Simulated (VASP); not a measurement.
## VZn2N3: a series over U

What does DFT+U do to VZn2N3? The start is a computed cell from the Materials Project.

Main program and level: VASP 6.6.1; LDA, spin-polarised from a ferromagnetic start; plane waves and PAW (Zn, V, N), in the first sound run; inputs show where later runs differ.

**1. The structure**

It takes space group Cmc2_1 (No. 36, orthorhombic). Conventional cell: a = 9.498 Å, b = 5.562 Å, c = 5.240 Å, α = 90.00°, β = 90.00°, γ = 90.00°. Nearest to Zn lie 4 N at 2.01 to 2.07 Å. Nearest to V lie 4 N at 1.78 to 1.87 Å. Nearest to N lie 2 V at 1.87 Å and 2 Zn at 2.07 Å. Nearest to N lie 1 V at 1.78 Å and 3 Zn at 2.01 to 2.03 Å. Farther neighbours and most contacts between anions are not listed.

Structure file:

```xyz
12
Lattice="4.7488 -2.7811 0.0000 4.7488 2.7811 0.0000 0.0000 0.0000 5.2398" Properties=species:S:1:pos:R:3 pbc="T T T"
Zn    6.3317    0.9106    2.7609
Zn    3.1659    0.9106    2.7609
Zn    3.1659   -0.9106    0.1410
Zn    6.3317   -0.9106    0.1410
V     4.7488    1.8784    0.2006
V     4.7488   -1.8784    2.8205
N     4.7488    1.9663    3.5706
N     4.7488   -1.9663    0.9507
N     6.1986    1.0047    0.7390
N     3.2991    1.0047    0.7390
N     3.2991   -1.0047    3.3588
N     6.1986   -1.0047    3.3588
```

**2. Series over U, start order fm, U 0**

U penalises partly filled orbitals; repeating the run over U shows how far moments and gap depend on it.

Contents of INCAR:

```
SYSTEM = VZn2N3
PREC = Normal
ENCUT = 480
EDIFF = 1E-06
NELM = 150
ISMEAR = 0
SIGMA = 0.05
LREAL = .FALSE.
ALGO = Normal
GGA = CA
NBANDS = 62
ISPIN = 2
MAGMOM = 0 0 0 0 2 2 0 0 0 0 0 0
LMAXMIX = 4
LORBIT = 11
LWAVE = .FALSE.
LCHARG = .FALSE.
KPAR = 2
AMIX = 0.2
BMIX = 1E-04
AMIX_MAG = 0.8
BMIX_MAG = 1E-04
NEDOS = 1200
LASPH = .TRUE.
```

Contents of POSCAR:

```
VZn2N3
1.0
    4.7488431601     -2.7810502962      0.0000000000
    4.7488431601      2.7810502962      0.0000000000
    0.0000000000      0.0000000000      5.2397680700
Zn V N
4 2 6
Direct
    0.5029536200      0.8303699400      0.5269185700
    0.1696300600      0.4970463800      0.5269185700
    0.4970463800      0.1696300600      0.0269185700
    0.8303699400      0.5029536200      0.0269185700
    0.1622946700      0.8377053300      0.0382914800
    0.8377053300      0.1622946700      0.5382914800
    0.1464801500      0.8535198500      0.6814383100
    0.8535198500      0.1464801500      0.1814383100
    0.4720064600      0.8332727800      0.1410275400
    0.1667272200      0.5279935400      0.1410275400
    0.5279935400      0.1667272200      0.6410275400
    0.8332727800      0.4720064600      0.6410275400
```

Contents of KPOINTS:

```
Automatic mesh
0
Gamma
4 4 3
0 0 0
```

Potentials, in the order of the species: Zn, V and N (LDA family, release 64).

On the command line:

```console
> mpirun -np 2 vasp_std
```

The log of the run:

```text
[banner, memory and clock lines left out]
running    2 mpi-ranks, on    1 nodes
 distrk:  each k-point on    1 cores,    2 groups
 distr:  one band on    1 cores,    1 groups

 POSCAR found type information on POSCAR ZnV N
 POSCAR found :  3 types and      12 ions
 LDA part: xc-table for (Slater(with rela. corr.)+CA(PZ))
 , standard interpolation
 POSCAR, INCAR and KPOINTS ok, starting setup
 FFT: planning ... GRIDC
 FFT: planning ... GRID_SOFT
 FFT: planning ... GRID
 WAVECAR not read
 entering main loop
       N       E                     dE             d eps       ncg     rms          rms(c)
DAV:   1     0.874982817828E+03    0.87498E+03   -0.35263E+04  3472   0.185E+03
DAV:   2     0.980279886982E+02   -0.77695E+03   -0.70514E+03  3472   0.449E+02
DAV:   3    -0.881072753817E+02   -0.18614E+03   -0.17170E+03  3832   0.200E+02
DAV:   4    -0.109240129574E+03   -0.21133E+02   -0.20691E+02  4936   0.713E+01
DAV:   5    -0.109973217331E+03   -0.73309E+00   -0.72928E+00  4896   0.149E+01    0.582E+01
DAV:   6    -0.895719129073E+02    0.20401E+02   -0.31160E+01  6376   0.684E+01    0.181E+01
DAV:   7    -0.882915929204E+02    0.12803E+01   -0.11459E+01  6818   0.549E+01    0.217E+01
DAV:   8    -0.878128046561E+02    0.47879E+00   -0.64325E+00  5656   0.172E+01    0.116E+01
DAV:   9    -0.882646859716E+02   -0.45188E+00   -0.37660E+00  5574   0.233E+01    0.102E+01
DAV:  10    -0.875334954596E+02    0.73119E+00   -0.92526E-01  5144   0.121E+01    0.241E+00
DAV:  11    -0.874718494359E+02    0.61646E-01   -0.18458E-01  5696   0.451E+00    0.825E-01
DAV:  12    -0.874685603778E+02    0.32891E-02   -0.54410E-02  4688   0.135E+00    0.326E-01
DAV:  13    -0.874684701859E+02    0.90192E-04   -0.44066E-03  5194   0.401E-01    0.154E-01
DAV:  14    -0.874683327062E+02    0.13748E-03   -0.90266E-04  5320   0.416E-01    0.781E-02
DAV:  15    -0.874683135111E+02    0.19195E-04   -0.23096E-04  4128   0.153E-01    0.414E-02
DAV:  16    -0.874683206224E+02   -0.71113E-05   -0.55375E-05  5448   0.539E-02    0.286E-02
DAV:  17    -0.874683166605E+02    0.39619E-05   -0.26746E-05  5176   0.318E-02    0.211E-02
DAV:  18    -0.874683152155E+02    0.14450E-05   -0.14337E-05  3832   0.461E-02    0.414E-03
DAV:  19    -0.874683152195E+02   -0.40309E-08   -0.87419E-07  2228   0.660E-03
   1 F= -.87468315E+02 E0= -.87468315E+02  d E =-.115270E-11  mag=    -0.0001
```

It took 2.9 min on 2 MPI ranks of Intel Xeon Platinum 8488C (Sapphire Rapids), shared host; peak memory 0.52 GiB.

Lines that name or quote the potential files are left out of all logs, and their timing lines are given in words.

From OUTCAR (step 2):

```text
ion  position               nearest neighbor table
   1  0.503  0.830  0.527-  12 2.01  11 2.01   9 2.03   7 2.07
   2  0.170  0.497  0.527-  11 2.01  12 2.01  10 2.03   7 2.07
   3  0.497  0.170  0.027-  10 2.01   9 2.01  11 2.03   8 2.07
   4  0.830  0.503  0.027-   9 2.01  10 2.01  12 2.03   8 2.07
   5  0.162  0.838  0.038-   9 1.78  10 1.78   7 1.87   8 1.87
   6  0.838  0.162  0.538-  11 1.78  12 1.78   8 1.87   7 1.87
   7  0.146  0.854  0.681-   5 1.87   6 1.87   1 2.07   2 2.07
   8  0.854  0.146  0.181-   6 1.87   5 1.87   3 2.07   4 2.07
   9  0.472  0.833  0.141-   5 1.78   4 2.01   3 2.01   1 2.03
  10  0.167  0.528  0.141-   5 1.78   3 2.01   4 2.01   2 2.03
  11  0.528  0.167  0.641-   6 1.78   2 2.01   1 2.01   3 2.03
  12  0.833  0.472  0.641-   6 1.78   1 2.01   2 2.01   4 2.03

  LATTYP: Found a base centered orthorhombic cell.
 ALAT       =     5.5621005924
 B/A-ratio  =     1.7075718359
 C/A-ratio  =     0.9420484191

 Subroutine GETGRP returns: Found  4 space group operations
 (whereof  2 operations were pure point group operations)

The static configuration has the point symmetry C_1h.
 The point group associated with its full space group is C_2v.

 Found     14 irreducible k-points:

   k-points           NKPTS =     14   k-points in BZ     NKDIM =     14   number of bands    NBANDS=     62

   dimension x,y,z NGX =    30 NGY =   30 NGZ =   28
   dimension x,y,z NGXF=    60 NGYF=   60 NGZF=   56

   ENCUT  =  480.0 eV  35.28 Ry    5.94 a.u.   9.83  9.83  9.36*2*pi/ulx,y,z

   NELECT =      88.0000    total number of electrons

 k-points in reciprocal lattice and weights: Automatic mesh
   0.00000000  0.00000000  0.00000000       0.021
   0.25000000 -0.00000000  0.00000000       0.083
   0.50000000 -0.00000000  0.00000000       0.042
   0.25000000  0.25000000  0.00000000       0.042
   0.50000000  0.25000000  0.00000000       0.083
  -0.25000000  0.25000000  0.00000000       0.042
   0.50000000  0.50000000  0.00000000       0.021
   0.00000000  0.00000000  0.33333333       0.042
   0.25000000 -0.00000000  0.33333333       0.167
[...]
-0.25000000  0.25000000  0.33333333       0.083
   0.50000000  0.50000000  0.33333333       0.042

 average (electrostatic) potential at core
       1 -36.2163       2 -36.2163       3 -36.2163       4 -36.2163       5 -43.5434
       6 -43.5434       7 -64.7536       8 -64.7536       9 -64.5659      10 -64.5659
      11 -64.5659      12 -64.5659

 E-fermi :   2.7701

 spin component 1
 k-point     1 :       0.0000    0.0000    0.0000
  band No.  band energies     occupation
    ...
     40       1.0255      1.00000
     41       1.0802      1.00000
     42       1.5396      1.00000
     43       1.5426      1.00000
     44       1.6833      1.00000
     45       4.1571      0.00000
     46       4.4797      0.00000
     47       4.6764      0.00000
     48       5.1319      0.00000
     49       5.5728      0.00000
    ...

 k-point     2 :       0.2500   -0.0000    0.0000
  band No.  band energies     occupation
    ...
     40       0.8653      1.00000
     41       1.2593      1.00000
     42       1.3582      1.00000
     43       1.7010      1.00000
     44       2.0519      1.00000
     45       4.2223      0.00000
     46       4.4388      0.00000
     47       4.5471      0.00000
     48       5.4786      0.00000
     49       5.7509      0.00000
    ...

 k-point     3 :       0.5000   -0.0000    0.0000
  band No.  band energies     occupation
    ...
     40       1.0691      1.00000
     41       1.4040      1.00000
     42       1.4433      1.00000
     43       1.8635      1.00000
     44       2.2722      1.00000
     45       4.1002      0.00000
     46       4.3925      0.00000
     47       4.4829      0.00000
     48       5.5354      0.00000
     49       5.6448      0.00000
    ...

 k-point     4 :       0.2500    0.2500    0.0000
  band No.  band energies     occupation
    ...
     40       1.0187      1.00000
     41       1.3543      1.00000
     42       1.4370      1.00000
     43       1.7574      1.00000
     44       1.9778      1.00000
     45       4.0152      0.00000
     46       4.3917      0.00000
     47       4.9860      0.00000
     48       5.4870      0.00000
     49       5.5547      0.00000
    ...

 k-point     5 :       0.5000    0.2500    0.0000
  band No.  band energies     occupation
    ...
     40       1.1494      1.00000
     41       1.4247      1.00000
     42       1.5612      1.00000
     43       1.6654      1.00000
     44       2.3757      1.00000
     45       4.0694      0.00000
     46       4.3657      0.00000
     47       4.7302      0.00000
     48       5.5462      0.00000
     49       5.6136      0.00000
    ...

 k-point     6 :      -0.2500    0.2500    0.0000
  band No.  band energies     occupation
    ...
     40       1.3066      1.00000
     41       1.3500      1.00000
     42       1.5282      1.00000
     43       1.5299      1.00000
     44       2.5424      1.00000
     45       4.2254      0.00000
     46       4.2983      0.00000
     47       4.3990      0.00000
     48       5.6606      0.00000
     49       5.7429      0.00000
    ...

  Total       -5.6766093     -6.1762882     -6.0086944      0.0000000      0.0000000      0.0000000
  in kB      -65.7144465    -71.4989071    -69.5587825      0.0000000      0.0000000      0.0000000
  external PRESSURE =     -68.9240454 kB  Pullay stress =       0.0000000 kB

  energy-cutoff  :      480.00
  volume of cell :      138.40
      direct lattice vectors                 reciprocal lattice vectors
     4.748843160 -2.781050296  0.000000000     0.105288800 -0.179788190  0.000000000
     4.748843160  2.781050296  0.000000000     0.105288800  0.179788190  0.000000000
     0.000000000  0.000000000  5.239768070     0.000000000  0.000000000  0.190848142

 POSITION                                       TOTAL-FORCE (eV/Angst)
 -----------------------------------------------------------------------------------
      6.33174      0.91056      2.76093        -0.002521      0.013236     -0.006978
      3.16594      0.91056      2.76093         0.002521      0.013236     -0.006978
      3.16594     -0.91056      0.14105         0.002521     -0.013236     -0.006978
      6.33174     -0.91056      0.14105        -0.002521     -0.013236     -0.006978
      4.74884      1.87835      0.20064         0.000000      0.180781     -0.083211
      4.74884     -1.87835      2.82052         0.000000     -0.180781     -0.083211
      4.74884      1.96631      3.57058         0.000000     -0.036792      0.017164
      4.74884     -1.96631      0.95069         0.000000      0.036792      0.017164
      6.19857      1.00470      0.73895         0.122845     -0.089654      0.040002
      3.29912      1.00470      0.73895        -0.122845     -0.089654      0.040002
      3.29912     -1.00470      3.35884        -0.122845      0.089654      0.040002
      6.19857     -1.00470      3.35884         0.122845      0.089654      0.040002
 -----------------------------------------------------------------------------------
    total drift:                                0.000012     -0.000000     -0.002522

  FREE ENERGIE OF THE ION-ELECTRON SYSTEM (eV)
  ---------------------------------------------------
  free  energy   TOTEN  =       -87.4683152195 eV

  energy  without entropy=      -87.4683152195  energy(sigma->0) =      -87.46831522

 total charge
# of ion       s       p       d       tot
------------------------------------------
    1        0.516   0.534   9.842  10.891
    2        0.516   0.534   9.842  10.891
    3        0.516   0.534   9.842  10.891
    4        0.516   0.534   9.842  10.891
    5        0.707   1.065   3.968   5.739
    6        0.707   1.065   3.968   5.739
    7        1.244   2.438   0.000   3.681
    8        1.244   2.438   0.000   3.681
    9        1.240   2.426   0.000   3.666
   10        1.240   2.426   0.000   3.666
   11        1.240   2.426   0.000   3.666
   12        1.240   2.426   0.000   3.666
--------------------------------------------------
tot         10.925  18.844  47.302  77.071

 magnetization (x)
# of ion       s       p       d       tot
------------------------------------------
    1       -0.000  -0.000  -0.000  -0.000
    2       -0.000  -0.000  -0.000  -0.000
    3       -0.000  -0.000  -0.000  -0.000
    4       -0.000  -0.000  -0.000  -0.000
    5       -0.000  -0.000   0.000   0.000
    6       -0.000  -0.000   0.000   0.000
    7       -0.000   0.000   0.000   0.000
    8       -0.000   0.000   0.000   0.000
    9       -0.000   0.000   0.000   0.000
   10       -0.000   0.000   0.000   0.000
   11       -0.000   0.000   0.000   0.000
   12       -0.000   0.000   0.000   0.000
--------------------------------------------------
tot         -0.000  -0.000   0.000   0.000

[... 6 further parts left out ...]
```

The gap is read on the k-mesh alone, so it is an upper bound where the band edges lie off the mesh. The data set V keeps the semicore shell frozen, which is cheaper and a little less accurate.

A gap read on the k-mesh alone can miss the band edges.

Numbers from this step:

```
electronic cycles                               : 19
electrons                                       : 88
free energy (TOTEN)                             : -87.4683 eV
Fermi energy                                    : 2.770 eV
labelled metallic, from the levels on this mesh : no
gap on the k-mesh                               : 1.153 eV
least direct gap on the k-mesh                  : 1.287 eV
```

The spin moment in the PAW sphere vanishes on all atoms.

Force by atom:

```csv
atom,x (eV/Å),y (eV/Å),z (eV/Å),size
Zn1,-0.003,0.013,-0.007,0.015
Zn2,0.003,0.013,-0.007,0.015
Zn3,0.003,-0.013,-0.007,0.015
Zn4,-0.003,-0.013,-0.007,0.015
V5,0.000,0.181,-0.083,0.199
V6,0.000,-0.181,-0.083,0.199
N7,0.000,-0.037,0.017,0.041
N8,0.000,0.037,0.017,0.041
N9,0.123,-0.090,0.040,0.157
N10,-0.123,-0.090,0.040,0.157
N11,-0.123,0.090,0.040,0.157
N12,0.123,0.090,0.040,0.157
```

Energy at zero smearing: -87.46832 eV.

**3. Series over U, start order AFM, U 0**

This step: LDA, spin-polarised from an antiferromagnetic start; plane waves and PAW (Zn, V, N) (VASP 6.6.1).

INCAR: that of step 2 with these lines changed.

```diff
@@ -12,3 +12,3 @@
 ISPIN = 2
-MAGMOM = 0 0 0 0 2 2 0 0 0 0 0 0
+MAGMOM = 0 0 0 0 2 -2 0 0 0 0 0 0
 LMAXMIX = 4
```

POSCAR is that of step 2.

KPOINTS is that of step 2.

On the command line:

```console
> mpirun -np 2 vasp_std
```

The log of the run:

```text
[... set-up lines as in an earlier step ...]
 entering main loop
       N       E                     dE             d eps       ncg     rms          rms(c)
DAV:   1     0.874976312067E+03    0.87498E+03   -0.35248E+04  3472   0.185E+03
DAV:   2     0.977773190579E+02   -0.77720E+03   -0.70528E+03  3472   0.448E+02
DAV:   3    -0.877347621499E+02   -0.18551E+03   -0.17219E+03  3778   0.201E+02
DAV:   4    -0.109291397842E+03   -0.21557E+02   -0.21099E+02  4960   0.715E+01
DAV:   5    -0.110040418323E+03   -0.74902E+00   -0.74502E+00  4808   0.151E+01    0.582E+01
DAV:   6    -0.895692235285E+02    0.20471E+02   -0.30951E+01  6410   0.685E+01    0.182E+01
DAV:   7    -0.882870004870E+02    0.12822E+01   -0.11459E+01  6834   0.549E+01    0.216E+01
DAV:   8    -0.878148677534E+02    0.47213E+00   -0.64526E+00  5680   0.172E+01    0.116E+01
DAV:   9    -0.882845745656E+02   -0.46971E+00   -0.38164E+00  5560   0.235E+01    0.103E+01
DAV:  10    -0.875376130467E+02    0.74696E+00   -0.93188E-01  5158   0.122E+01    0.247E+00
DAV:  11    -0.874716840930E+02    0.65929E-01   -0.19105E-01  5704   0.461E+00    0.823E-01
DAV:  12    -0.874685142767E+02    0.31698E-02   -0.55426E-02  4688   0.136E+00    0.321E-01
DAV:  13    -0.874684657834E+02    0.48493E-04   -0.44408E-03  5226   0.420E-01    0.156E-01
DAV:  14    -0.874683373954E+02    0.12839E-03   -0.91837E-04  5320   0.426E-01    0.782E-02
DAV:  15    -0.874683149108E+02    0.22485E-04   -0.25162E-04  4056   0.182E-01    0.484E-02
DAV:  16    -0.874683196834E+02   -0.47726E-05   -0.64061E-05  5954   0.728E-02    0.279E-02
DAV:  17    -0.874683169303E+02    0.27531E-05   -0.23168E-05  4856   0.280E-02    0.204E-02
DAV:  18    -0.874683153629E+02    0.15674E-05   -0.12415E-05  3790   0.462E-02    0.515E-03
DAV:  19    -0.874683151767E+02    0.18619E-06   -0.86259E-07  2234   0.103E-02
   1 F= -.87468315E+02 E0= -.87468315E+02  d E =-.123470E-11  mag=    -0.0000
```

Wall time 3 min (2 MPI ranks); peak memory 0.53 GiB.

OUTCAR, selected parts (step 3):

```text
 Found     14 irreducible k-points:

   NELECT =      88.0000    total number of electrons

 E-fermi :   2.7697

 spin component 1
 k-point     1 :       0.0000    0.0000    0.0000
  band No.  band energies     occupation
    ...
     40       1.0255      1.00000
     41       1.0802      1.00000
     42       1.5396      1.00000
     43       1.5426      1.00000
     44       1.6833      1.00000
     45       4.1572      0.00000
     46       4.4798      0.00000
     47       4.6765      0.00000
     48       5.1319      0.00000
     49       5.5728      0.00000
    ...

 k-point     6 :      -0.2500    0.2500    0.0000
  band No.  band energies     occupation
    ...
     40       1.3066      1.00000
     41       1.3500      1.00000
     42       1.5282      1.00000
     43       1.5298      1.00000
     44       2.5423      1.00000
     45       4.2254      0.00000
     46       4.2983      0.00000
     47       4.3991      0.00000
     48       5.6607      0.00000
     49       5.7429      0.00000
    ...

  Total       -5.6708137     -6.1705802     -6.0029444      0.0000000      0.0000000      0.0000000
  in kB      -65.6473549    -71.4328301    -69.4922179      0.0000000      0.0000000      0.0000000
  external PRESSURE =     -68.8574676 kB  Pullay stress =       0.0000000 kB

 POSITION                                       TOTAL-FORCE (eV/Angst)
 -----------------------------------------------------------------------------------
      6.33174      0.91056      2.76093        -0.002481      0.013190     -0.006950
      3.16594      0.91056      2.76093         0.002481      0.013190     -0.006950
      3.16594     -0.91056      0.14105         0.002481     -0.013190     -0.006950
      6.33174     -0.91056      0.14105        -0.002481     -0.013190     -0.006950
      4.74884      1.87835      0.20064         0.000000      0.180758     -0.083282
      4.74884     -1.87835      2.82052         0.000000     -0.180758     -0.083282
      4.74884      1.96631      3.57058         0.000000     -0.036816      0.017448
      4.74884     -1.96631      0.95069         0.000000      0.036816      0.017448
      6.19857      1.00470      0.73895         0.122901     -0.089730      0.039867
      3.29912      1.00470      0.73895        -0.122901     -0.089730      0.039867
      3.29912     -1.00470      3.35884        -0.122901      0.089730      0.039867
      6.19857     -1.00470      3.35884         0.122901      0.089730      0.039867
 -----------------------------------------------------------------------------------
    total drift:                                0.000012     -0.000000     -0.002650

  FREE ENERGIE OF THE ION-ELECTRON SYSTEM (eV)
  ---------------------------------------------------
  free  energy   TOTEN  =       -87.4683151767 eV

  energy  without entropy=      -87.4683151767  energy(sigma->0) =      -87.46831518

 magnetization (x)
# of ion       s       p       d       tot
------------------------------------------
    1        0.000   0.000   0.000   0.000
    2        0.000   0.000   0.000   0.000
    3       -0.000  -0.000  -0.000  -0.000
    4       -0.000  -0.000  -0.000  -0.000
    5        0.000   0.000   0.000   0.000
    6       -0.000  -0.000  -0.000  -0.000
    7        0.000  -0.000   0.000  -0.000
    8       -0.000   0.000   0.000   0.000
    9       -0.000   0.000   0.000   0.000
   10       -0.000   0.000   0.000   0.000
   11        0.000  -0.000   0.000  -0.000
   12        0.000  -0.000   0.000  -0.000
--------------------------------------------------
tot          0.000   0.000   0.000   0.000

[... 15 parts as in an earlier step ...]

[... 1 further part left out ...]
```

Force by atom:

```csv
atom,x (eV/Å),y (eV/Å),z (eV/Å),size
Zn1,-0.002,0.013,-0.007,0.015
Zn2,0.002,0.013,-0.007,0.015
Zn3,0.002,-0.013,-0.007,0.015
Zn4,-0.002,-0.013,-0.007,0.015
V5,0.000,0.181,-0.083,0.199
V6,0.000,-0.181,-0.083,0.199
N7,0.000,-0.037,0.017,0.041
N8,0.000,0.037,0.017,0.041
N9,0.123,-0.090,0.040,0.157
N10,-0.123,-0.090,0.040,0.157
N11,-0.123,0.090,0.040,0.157
N12,0.123,0.090,0.040,0.157
```

Energy at zero smearing: -87.46832 eV.

The run ends at a pressure of -6.89 GPa, with forces up to 0.20 eV/Å.

(Continued in part 2 of 3.)

[Lines on the potential files, build, host, timing and source positions are cut from VASP's logs without a mark.]

[Logs are printed without paths, hosts, clocks, repeated set-up lines and the standing remarks that a program may print on its own settings, such as how far it seeks lower states.]

[Hosts, paths, dates, database ids (printed as entryN), source tags and the programs' standing remarks are cut or masked in the printed files.]

[In band tables of VASP the shares of atoms and orbitals are scaled to a sum of 1 inside the atoms' spheres.]

[Runs that stopped without an error message from VASP are left out.]
